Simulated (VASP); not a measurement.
Level of theory: PBE GGA, VASP's PBE PAW potentials (set 64) (plane waves; VASP).

VASP input:

### KPOINTS
```
Automatic mesh
0
G
 10 10 8
0 0 0
```

**POSCAR**
```
HfB2
1
    1.5706953296    -2.6117033726     0.0000000000
    1.5706953296     2.6117033726     0.0000000000
    0.0000000000     0.0000000000     3.4913938521
Hf B
1 2
Direct
  0.0000000000   1.0000000000   0.0000000000
  0.3333330000   0.6666670000   0.5000000000
  0.6666670000   0.3333330000   0.5000000000
```

INCAR:
```
SYSTEM = HfB2
PREC = Accurate
ENCUT = 600
EDIFF = 1E-7
NELM = 100
ALGO = Normal
LREAL = .FALSE.
LASPH = .TRUE.
ISMEAR = 1
SIGMA = 0.1
GGA = PE
LMAXMIX = 6
LWAVE = .FALSE.
LCHARG = .FALSE.
ISIF = 2
```

POTCAR, in this order: Hf_pv B (PBE.64 set). Program: vasp_std.

The run wrote:

### OSZICAR
```
       N       E                     dE             d eps       ncg     rms          rms(c)
DAV:   1     0.346199141329E+02    0.34620E+02   -0.92457E+03  3720   0.143E+03
DAV:   2    -0.268899769516E+02   -0.61510E+02   -0.57473E+02  4556   0.259E+02
DAV:   3    -0.288129614563E+02   -0.19230E+01   -0.18787E+01  4908   0.349E+01
DAV:   4    -0.288279200031E+02   -0.14959E-01   -0.14949E-01  4496   0.330E+00
DAV:   5    -0.288280647558E+02   -0.14475E-03   -0.14473E-03  4768   0.267E-01    0.549E+01
DAV:   6    -0.264182529810E+02    0.24098E+01   -0.54240E+00  4468   0.158E+01    0.404E+01
DAV:   7    -0.263762289787E+02    0.42024E-01   -0.16904E+00  4728   0.916E+00    0.124E+01
DAV:   8    -0.263077497453E+02    0.68479E-01   -0.47454E-01  4448   0.499E+00    0.194E+00
DAV:   9    -0.263025209791E+02    0.52288E-02   -0.35503E-02  4372   0.150E+00    0.302E-01
DAV:  10    -0.263024363802E+02    0.84599E-04   -0.98745E-04  4516   0.281E-01    0.377E-01
DAV:  11    -0.263024358264E+02    0.55380E-06   -0.12188E-04  4548   0.891E-02    0.189E-01
DAV:  12    -0.263024312282E+02    0.45982E-05   -0.99583E-06  4512   0.288E-02    0.208E-02
DAV:  13    -0.263024314450E+02   -0.21684E-06   -0.43096E-07  4556   0.659E-03    0.507E-03
DAV:  14    -0.263024314453E+02   -0.25466E-09   -0.74314E-09  2596   0.800E-04
   1 F= -.26302431E+02 E0= -.26302334E+02  d E =-.293264E-03
```

**OUTCAR**
```
------------------------ aborting loop because EDIFF is reached ----------------------------------------
  FORCE on cell =-STRESS in cart. coord.  units (eV):
  Direction    XX          YY          ZZ          XY          YZ          ZX
  --------------------------------------------------------------------------------------
  Total        0.5163859      4.8988416      1.0006654     -0.0000000      0.0000000      0.0000000
  in kB       28.8828706    274.0055353     55.9699359     -0.0000000      0.0000000      0.0000000
  external PRESSURE =     119.6194473 kB  Pullay stress =       0.0000000 kB
  volume of cell :       28.64
      direct lattice vectors                 reciprocal lattice vectors
     1.570695330 -2.611703373  0.000000000     0.318330354 -0.191445937  0.000000000
     1.570695330  2.611703373  0.000000000     0.318330354  0.191445937  0.000000000
     0.000000000  0.000000000  3.491393852     0.000000000  0.000000000  0.286418560
 POSITION                                       TOTAL-FORCE (eV/Angst)
 -----------------------------------------------------------------------------------
      0.00000      0.00000      0.00000         0.000000      0.000000      0.000000
      1.57070      0.87057      1.74570         0.000000      0.043269     -0.000000
      1.57070     -0.87057      1.74570         0.000000     -0.043269      0.000000
 -----------------------------------------------------------------------------------
    total drift:                                0.000000     -0.000000      0.000000
  FREE ENERGIE OF THE ION-ELECTRON SYSTEM (eV)
  ---------------------------------------------------
  free  energy   TOTEN  =       -26.3024314453 eV

  energy  without entropy=      -26.3021381816  energy(sigma->0) =      -26.30233369
```
(Selected blocks of OUTCAR.)

The compound is HfB2 in the AlB2 type structure. This cell was strained or had an atom moved on purpose.
